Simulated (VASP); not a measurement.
VASP runs on As (a7) share one base input (PBE GGA, plane waves, VASP's PBE PAW potentials (set 64)) and change the settings named in each case.

### POSCAR
```
As
1
    3.6803640000    -1.8800000000     0.0000000000
    3.6803640000     1.8800000000     0.0000000000
    2.7200240000     0.0000000000     3.1114220000
As
2
Direct
  0.2270000000   0.2270000000   0.2270000000
  0.7730000000   0.7730000000   0.7730000000
```

**INCAR**
```
SYSTEM = As
PREC = Accurate
ENCUT = 550
EDIFF = 1E-7
NELM = 100
ALGO = Normal
LREAL = .FALSE.
LASPH = .TRUE.
ISMEAR = 1
SIGMA = 0.1
GGA = PE
LMAXMIX = 4
LWAVE = .FALSE.
LCHARG = .FALSE.
ISIF = 2
```

**KPOINTS**
```
Automatic mesh
0
gamma
10 10 10
0 0 0
```

POTCAR, in this order: As (PBE.64 set). Program: vasp_std.

```csv
change,electronic steps
base run,13
"NBANDS = 6, NEDOS = 601",13
"NBANDS = 7, NEDOS = 601",13
"NBANDS = 9, NEDOS = 601",13
"NBANDS = 13, NEDOS = 601",11
"NBANDS = 21, NEDOS = 601",12
"NBANDS = 37, NEDOS = 601",12
"NBANDS = 69, NEDOS = 601",11
"NBANDS = 133, NEDOS = 601",11
```

The compound is As in the a7 structure. The cell was not relaxed at this level.
